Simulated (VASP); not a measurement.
# NaBeSb in VASP: density of states with PBE

Aim: the density of states of NaBeSb with PBE.

Everything below comes from runs of VASP 6.6.1. Logs are shortened: lines on timing, memory, paths and dates and some standing lists are left out, and cuts for length are marked.

### 1 The slab as given

The cell holds a slab with vacuum, 6 atoms: a = 4.146 Å, b = 4.159 Å, c = 20.121 Å, α = 90.00°, β = 90.00°, γ = 121.19°.

The cell was built by a generator and needn't be a form met in nature.

### 2 Density of states, PBE

The input, POSCAR:

```
NaBeSb
1.0
    4.1462720000      0.0000000000      0.0000000000
   -2.1534560000      3.5577410000      0.0000000000
    0.0000000000      0.0000000000     20.1207780000
Sb Be Na
2 2 2
Direct
    0.3816560000      0.6928650000      0.4016760000
    0.6454080000      0.3020230000      0.1690930000
    0.2942160000      0.6802680000      0.1756390000
    0.7122060000      0.3679200000      0.4054900000
    0.0658230000      0.0470110000      0.2883440000
    0.0343190000      0.0549850000      0.0609530000
```

The input, INCAR.step1:

```
ALGO = Fast ; EDIFF = 1E-6
ENCUT = 520 ; GGA = PE
ISIF = 2 ; ISMEAR = -1
LASPH = T ; LCHARG = T
LREAL = F ; LWAVE = F
NBANDS = 23 ; NELM = 100
PREC = Accurate ; SIGMA = 0.1
```

The input, KPOINTS.step1:

```
Automatic mesh
0
Gamma
  5 5 1
  0.5 0.5 0
```

The input, INCAR.step2:

```
ALGO = Fast ; EDIFF = 1E-6
ENCUT = 520 ; GGA = PE
ICHARG = 11 ; ISIF = 2
ISMEAR = 0 ; LASPH = T
LCHARG = F ; LORBIT = 11
LREAL = F ; LWAVE = F
NEDOS = 2001 ; NELM = 100
PREC = Accurate ; SIGMA = 0.1
```

The input, KPOINTS.step2:

```
k-points
0
Gamma
  8 8 1
```

Potentials or basis: VASP PAW PBE potentials, release 64 (Sb, Be, Na_pv).

Launch:

```console
> cat potpaw_PBE.64/Sb/POTCAR potpaw_PBE.64/Be/POTCAR potpaw_PBE.64/Na_pv/POTCAR > POTCAR
> cp INCAR.step1 INCAR
> cp KPOINTS.step1 KPOINTS
> mpirun -np 1 vasp_std > vasp.out
> cp INCAR.step2 INCAR
> cp KPOINTS.step2 KPOINTS
> mpirun -np 1 vasp_std > vasp.out
```

OUTCAR:

```text
EDIFF = 1E-6
   ENCUT = 520
   GGA = PE
   ICHARG = 11
   ISIF = 2
   ISMEAR = 0
   LASPH = T
   LORBIT = 11
   LREAL = F
   NELM = 100
   PREC = Accurate

 ion  position               nearest neighbor table
   1  0.382  0.693  0.402-   4 2.37   4 2.38   4 2.40   5 3.24
   2  0.645  0.302  0.169-   3 2.22   3 2.31   3 2.64   6 3.08   5 3.17   6 3.18
   3  0.294  0.680  0.176-   2 2.22   2 2.31   2 2.64
   4  0.712  0.368  0.405-   1 2.37   1 2.38   1 2.40
   5  0.066  0.047  0.288-   2 3.17   1 3.24
   6  0.034  0.055  0.061-   2 3.08   2 3.18

  LATTYP: Found a simple monoclinic cell.
 ALAT       =     4.0778470586
 B/A-ratio  =     4.9341669050
 C/A-ratio  =     1.0167796733
 COS(beta)  =    -0.4886931686

  Lattice vectors:

 A1 = (   1.9928160000,   3.5577410000,   0.0000000000)
 A2 = (   0.0000000000,   0.0000000000, -20.1207780000)
 A3 = (  -4.1462720000,   0.0000000000,   0.0000000000)

Analysis of symmetry for initial positions (statically):
=====================================================================
 Subroutine PRICEL returns:
 Original cell was already a primitive cell.

 Routine SETGRP: Setting up the symmetry group for a
 simple monoclinic supercell.

 Subroutine GETGRP returns: Found  1 space group operations
 (whereof  1 operations were pure point group operations)
 out of a pool of  4 trial point group operations.

The static configuration has the point symmetry C_1 .

Analysis of symmetry for dynamics (positions and initial velocities):
=====================================================================
 Subroutine PRICEL returns:
 Original cell was already a primitive cell.

 Routine SETGRP: Setting up the symmetry group for a
 simple monoclinic supercell.

 Subroutine GETGRP returns: Found  1 space group operations
 (whereof  1 operations were pure point group operations)
 out of a pool of  4 trial point group operations.

The dynamic configuration has the point symmetry C_1 .

 Subroutine INISYM returns: Found  1 space group operations
 (whereof  1 operations are pure point group operations),
 and found     1 'primitive' translations

----------------------------------------------------------------------------------------

                                     Primitive cell

  volume of cell :     296.8089

  direct lattice vectors                    reciprocal lattice vectors
     4.146272000  0.000000000  0.000000000     0.241180511  0.145983538  0.000000000
    -2.153456000  3.557741000  0.000000000     0.000000000  0.281077234  0.000000000
     0.000000000  0.000000000 20.120778000     0.000000000  0.000000000  0.049699867

  length of vectors
     4.146272000  4.158712994 20.120778000     0.281920613  0.281077234  0.049699867

  position of ions in fractional coordinates (direct lattice)
     0.381656000  0.692865000  0.401676000
     0.645408000  0.302023000  0.169093000
     0.294216000  0.680268000  0.175639000
     0.712206000  0.367920000  0.405490000
     0.065823000  0.047011000  0.288344000
     0.034319000  0.054985000  0.060953000

  ion indices of the primitive-cell ions
   primitive index   ion index
                 1           1
                 2           2
                 3           3
                 4           4
                 5           5
                 6           6

----------------------------------------------------------------------------------------

 KPOINTS: k-points

Automatic generation of k-mesh.
 Grid dimensions read from file:
 generate k-points for:    8    8    1

 Generating k-lattice:

  Cartesian coordinates                     Fractional coordinates (reciprocal lattice)
     0.030147564  0.018247942  0.000000000     0.125000000  0.000000000  0.000000000
     0.000000000  0.035134654  0.000000000     0.000000000  0.125000000  0.000000000
     0.000000000  0.000000000  0.049699867     0.000000000  0.000000000  1.000000000

  Length of vectors
     0.035240077  0.035134654  0.049699867

  Shift w.r.t. Gamma in fractional coordinates (k-lattice)
     0.000000000  0.000000000  0.000000000

 Subroutine IBZKPT returns following result:
 ===========================================

 Found     34 irreducible k-points:

 Following reciprocal coordinates:
            Coordinates               Weight
  0.000000  0.000000  0.000000      1.000000
  0.125000 -0.000000  0.000000      2.000000
  0.250000 -0.000000  0.000000      2.000000
  0.375000 -0.000000  0.000000      2.000000
  0.500000 -0.000000  0.000000      1.000000
  0.000000  0.125000  0.000000      2.000000
[... 16 lines left out ...]
  0.125000  0.375000  0.000000      2.000000
  0.250000  0.375000  0.000000      2.000000
 [... further k-points ...]
   k-points           NKPTS =     34   k-points in BZ     NKDIM =     34   number of bands    NBANDS=     18
   number of dos      NEDOS =   2001   number of ions     NIONS =      6
   total plane-waves  NPLWV = 153600
   dimension x,y,z NGX =    32 NGY =   32 NGZ =  150
   dimension x,y,z NGXF=    64 NGYF=   64 NGZF=  300
   ions per type =               2   2   2
   NGX,Y,Z   is equivalent  to a cutoff of  12.83, 12.79, 12.39 a.u.
   NGXF,Y,Z  is equivalent  to a cutoff of  25.66, 25.58, 24.79 a.u.
 SYSTEM =  unknown system
   PREC   = accura    normal or accurate (medium, high low for compatibility)
   ISTART =      0    job   : 0-new  1-cont  2-samecut
   ICHARG =     11    charge: 1-file 2-atom 10-const
   ISPIN  =      1    spin polarized calculation?
   LNONCOLLINEAR =      F non collinear calculations
   LSORBIT =      F    spin-orbit coupling
   LASPH  =      T    aspherical Exc in radial PAW
   ENCUT  =  520.0 eV  38.22 Ry    6.18 a.u.   7.71  7.73 37.41*2*pi/ulx,y,z
   NELM   =    100;   NELMIN=  2; NELMDL=  0     # of ELM steps
   EDIFF  = 0.1E-05   stopping-criterion for ELM
   LREAL  =      F    real-space projection
[... 7 lines left out ...]
   TEBEG  =    0.0;   TEEND  =   0.0 temperature during run
   PSTRESS=    0.0 pullay stress
   NELECT =      28.0000    total number of electrons
   NUPDOWN=      -1.0000    fix difference up-down
   EMIN   =  10.00;   EMAX   =-10.00  energy-range for DOS
   EFERMI =   0.00;   METHOD = LEGACY
   ISMEAR =     0;   SIGMA  =   0.10  broadening in eV -4-tet -1-fermi 0-gaus
   EFERMI_NEDOS =   21; number of points for ismear=-14 and -15
   IALGO  =     68    algorithm
   IMIX   =      4    mixing-type and parameters
     AMIX     =   0.40;   BMIX     =  1.00
     AMIX_MAG =   1.60;   BMIX_MAG =  1.00
  volume/ion in A,a.u.               =      49.47       333.83
  Fermi-wavevector in a.u.,A,eV,Ry     =   0.745250  1.408318  7.556639  0.555397
  Thomas-Fermi vector in A             =   1.840792
   LORBIT       =     11    0 simple, 1 ext, 2 COOP (PROOUT), +10 PAW based schemes
   GGA     = PE    functional components
   LHFCALC =     F    Hartree Fock is set to
   AEXX    =    0.0000 exact exchange contribution
   IVDW    =     0    specifies the selected vdW correction
   LEPSILON=     F    determine dielectric tensor
   LRPA    =     F    only Hartree local field effects (RPA)
 non-spin polarized calculation
 RMM-DIIS sequential band-by-band and
 Gauss-broadening in eV      SIGMA  =   0.10
  energy-cutoff  :      520.00
  volume of cell :      296.81
 maximum number of plane-waves:      8033

 number of electron      28.0000009 magnetization

 Free energy of the ion-electron system (eV)
  ---------------------------------------------------
  ext. energy  EPLUGINS =         0.00000000
  ---------------------------------------------------
  free energy    TOTEN  =       -18.02789801 eV

  energy without entropy =      -18.02224640  energy(sigma->0) =      -18.02507220

 E-fermi :  -0.1599     XC(G=0):  -4.7635

 val. band max:       -0.1787377544   @ k =   0.0000   0.0000   0.0000
 cond. band min:      -0.1363076513   @ k =   0.0000   0.1250   0.0000
 fundamental gap:      0.0424301031
 Fermi energy:        -0.1598672462

 k-point     1 :       0.0000    0.0000    0.0000
  band No.  band energies     occupation
      1     -25.5750      2.00000
      2     -25.5582      2.00000
      3     -25.5479      2.00000
      4     -24.2045      2.00000
      5     -24.1934      2.00000
      6     -24.1914      2.00000
[... 10 lines left out ...]
     17       2.3604      0.00000
     18       3.0511      0.00000

 k-point     2 :       0.1250   -0.0000    0.0000
  band No.  band energies     occupation
      1     -25.5748      2.00000
      2     -25.5588      2.00000
      3     -25.5491      2.00000
      4     -24.2042      2.00000
      5     -24.1949      2.00000
      6     -24.1919      2.00000
[... 10 lines left out ...]
     17       2.5369      0.00000
     18       3.2943      0.00000

 k-point     3 :       0.2500   -0.0000    0.0000
  band No.  band energies     occupation
      1     -25.5742      2.00000
      2     -25.5607      2.00000
      3     -25.5517      2.00000
      4     -24.2034      2.00000
      5     -24.1986      2.00000
      6     -24.1930      2.00000
[... 10 lines left out ...]
     17       2.5001      0.00000
     18       3.0102      0.00000

 k-point     4 :       0.3750   -0.0000    0.0000
  band No.  band energies     occupation
      1     -25.5736      2.00000
      2     -25.5629      2.00000
      3     -25.5540      2.00000
      4     -24.2028      2.00000
      5     -24.2022      2.00000
      6     -24.1939      2.00000
[... 375 lines left out ...]
      4     -24.2029      2.00000
      5     -24.2005      2.00000
      6     -24.1954      2.00000
[... 10 lines left out ...]
     17       1.7635      0.00000
     18       2.7857      0.00000

 k-point    23 :       0.1250    0.3750    0.0000
  band No.  band energies     occupation
      1     -25.5736      2.00000
      2     -25.5670      2.00000
      3     -25.5512      2.00000
      4     -24.2027      2.00000
      5     -24.2014      2.00000
      6     -24.1963      2.00000
[... 10 lines left out ...]
     17       2.2602      0.00000
     18       2.5467      0.00000

 k-point    24 :       0.2500    0.3750    0.0000
  band No.  band energies     occupation
      1     -25.5734      2.00000
      2     -25.5659      2.00000
      3     -25.5533      2.00000
      4     -24.2025      2.00000
      5     -24.2006      2.00000
      6     -24.1983      2.00000
[... 10 lines left out ...]
     17       2.3991      0.00000
     18       2.7825      0.00000

 [... further k-points ...]
[... 5 lines left out ...]
  --------------------------------------------------------------------------------------
  -------------------------------------------------------------------------------------
  Total        0.9289167      2.9308986     -0.3303945      1.2373696     -0.0367947     -0.0220260
  in kB        5.0143017     15.8210203     -1.7834730      6.6793334     -0.1986181     -0.1188967
  external PRESSURE =       6.3506163 kB  Pullay stress =       0.0000000 kB

 VOLUME and BASIS-vectors are now :
 -----------------------------------------------------------------------------
  energy-cutoff  :      520.00
  volume of cell :      296.81
      direct lattice vectors                 reciprocal lattice vectors
     4.146272000  0.000000000  0.000000000     0.241180511  0.145983538  0.000000000
    -2.153456000  3.557741000  0.000000000     0.000000000  0.281077234  0.000000000
     0.000000000  0.000000000 20.120778000     0.000000000  0.000000000  0.049699867

 POSITION                                       TOTAL-FORCE (eV/Angst)
 -----------------------------------------------------------------------------------
      0.09040      2.46503      8.08203        -0.063859      0.147239     -0.088198
      2.02564      1.07452      3.40228        -0.867820      1.653618     -0.235430
     -0.24503      2.42022      3.53399         1.081913     -1.429767      0.013598
      2.16070      1.30896      8.15877         0.075195     -0.122534     -0.059274
      0.17168      0.16725      5.80171        -0.146781     -0.113252      0.320048
      0.02389      0.19562      1.22642        -0.078649     -0.135304      0.049256
 -----------------------------------------------------------------------------------
    total drift:                                0.014279     -0.006870      0.002710

  FREE ENERGIE OF THE ION-ELECTRON SYSTEM (eV)
  ---------------------------------------------------
  free  energy   TOTEN  =       -18.0278980124 eV

  energy  without entropy=      -18.0222463975  energy(sigma->0) =      -18.02507220

 total charge

# of ion       s       p       d       tot
------------------------------------------
    1        1.114   1.399   0.018   2.531
    2        1.103   1.466   0.022   2.590
    3        0.416   0.581   0.000   0.997
    4        0.415   0.530   0.000   0.945
    5        0.059   5.981   0.000   6.040
    6        0.066   5.972   0.000   6.037
--------------------------------------------------
tot          3.172  15.929   0.039  19.140
```

It took 3.5 min on 1 thread of Intel Xeon Platinum 8488C (Sapphire Rapids), shared host; peak memory 0.47 GiB.

Results:

```yaml
Valence_electrons_inside_the_program's_atomic_spheres: Sb 2.53, 2.59; Be 1.00, 0.94; Na 6.04
```

States per cell in windows of 0.5 eV (zero at the Fermi level; states under -8 eV left out):
| from (eV) | total | Sb2_p | Sb1_p | Be3_p | Be4_p | Be3_s | Be4_s |
| --- | --- | --- | --- | --- | --- | --- | --- |
| -8.0 | 0.16 | 0.00 | 0.00 | 0.00 | 0.01 | 0.00 | 0.00 |
| -7.5 | 0.00 | 0.00 | 0.00 | 0.00 | 0.00 | 0.00 | 0.00 |
| -7.0 | 0.00 | 0.00 | 0.00 | 0.00 | 0.00 | 0.00 | 0.00 |
| -6.5 | 0.00 | 0.00 | 0.00 | 0.00 | 0.00 | 0.00 | 0.00 |
| -6.0 | 0.00 | 0.00 | 0.00 | 0.00 | 0.00 | 0.00 | 0.00 |
| -5.5 | 0.43 | 0.09 | 0.00 | 0.01 | 0.00 | 0.09 | 0.00 |
| -5.0 | 0.49 | 0.10 | 0.00 | 0.02 | 0.00 | 0.08 | 0.00 |
| -4.5 | 0.46 | 0.09 | 0.01 | 0.03 | 0.00 | 0.05 | 0.01 |
| -4.0 | 1.43 | 0.14 | 0.15 | 0.06 | 0.02 | 0.04 | 0.14 |
| -3.5 | 0.99 | 0.14 | 0.07 | 0.05 | 0.01 | 0.02 | 0.05 |
| -3.0 | 1.42 | 0.22 | 0.11 | 0.10 | 0.04 | 0.02 | 0.05 |
| -2.5 | 1.37 | 0.24 | 0.10 | 0.11 | 0.04 | 0.01 | 0.03 |
| -2.0 | 1.63 | 0.24 | 0.18 | 0.08 | 0.08 | 0.01 | 0.03 |
| -1.5 | 1.24 | 0.11 | 0.23 | 0.04 | 0.11 | 0.00 | 0.01 |
| -1.0 | 1.19 | 0.05 | 0.27 | 0.01 | 0.11 | 0.00 | 0.01 |
| -0.5 | 1.34 | 0.04 | 0.27 | 0.02 | 0.06 | 0.00 | 0.01 |
| 0.0 | 0.66 | 0.02 | 0.07 | 0.02 | 0.04 | 0.00 | 0.00 |
| 0.5 | 1.20 | 0.04 | 0.04 | 0.08 | 0.01 | 0.00 | 0.00 |
| 1.0 | 0.27 | 0.01 | 0.00 | 0.02 | 0.00 | 0.00 | 0.00 |
| 1.5 | 1.21 | 0.03 | 0.01 | 0.09 | 0.01 | 0.04 | 0.00 |
| 2.0 | 1.18 | 0.03 | 0.01 | 0.06 | 0.08 | 0.03 | 0.00 |
| 2.5 | 2.10 | 0.08 | 0.03 | 0.17 | 0.07 | 0.07 | 0.00 |
| 3.0 | 1.22 | 0.03 | 0.03 | 0.05 | 0.03 | 0.01 | 0.00 |
| 3.5 | 0.15 | 0.00 | 0.01 | 0.00 | 0.01 | 0.00 | 0.00 |
